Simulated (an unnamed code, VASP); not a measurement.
# One calculation of AlPF2, two programs

```xyz
4
Lattice="3.8400 0.0000 0.0000 -1.9200 3.3255 0.0000 0.0000 0.0000 32.0000" Properties=species:S:1:pos:R:3 pbc="T T T"
Al    0.0000    2.2170   16.4085
P     1.9200    1.1085   15.6481
F     0.0000    2.2170   18.1030
F     1.9200    1.1085   13.9800
```

Alike in both runs: task single point; functional PBE; dispersion D3(BJ); k mesh 9 × 9 × 1; occupations gaussian, width 0.02 eV; no spin polarisation.

|  | VASP | unnamed code |
| --- | --- | --- |
| version | VASP 6.6.1 | unnamed code |
| potentials or method | VASP PAW PBE potentials, release 64 (Al, P, F) | scalar-relativistic, plane waves, PAW |
| plane-wave cutoff (eV) | 520 | 420 |
| valence electrons in the cell | 22 | 22 |

```tsv
	VASP	unnamed code	unnamed code less VASP
gap on the k mesh at the Fermi level (eV)	1.21	1.22	+0.003
least direct gap on the mesh (eV)	1.21	1.22	+0.003
rms of the force components (eV/Å)	0.543	0.598	+0.0550
```

Atom by atom the forces differ by 0.057 eV/Å (rms over components).

As with any semilocal functional, this PBE gap is likely too small.

Run times:

|  | VASP | unnamed code |
| --- | --- | --- |
| wall time | not given | 7.9 s |
| run on | 1 core | 1 thread |
| processor | Intel Xeon Platinum 8375C (Ice Lake) | Intel Xeon Platinum 8488C (Sapphire Rapids) |
| launch command | `mpirun -np 1 vasp_std > vasp.out` | `dft run input.yaml --threads 1 --pin off --max-ram 3072MiB --backend cpu --events-out ev --progress --plain --runs-dir out` |

Each time is that of a single run on a shared host, so it is rough. A run may also have computed things that aren't shown. The unnamed code was a development build. These times show the scale of the cost.
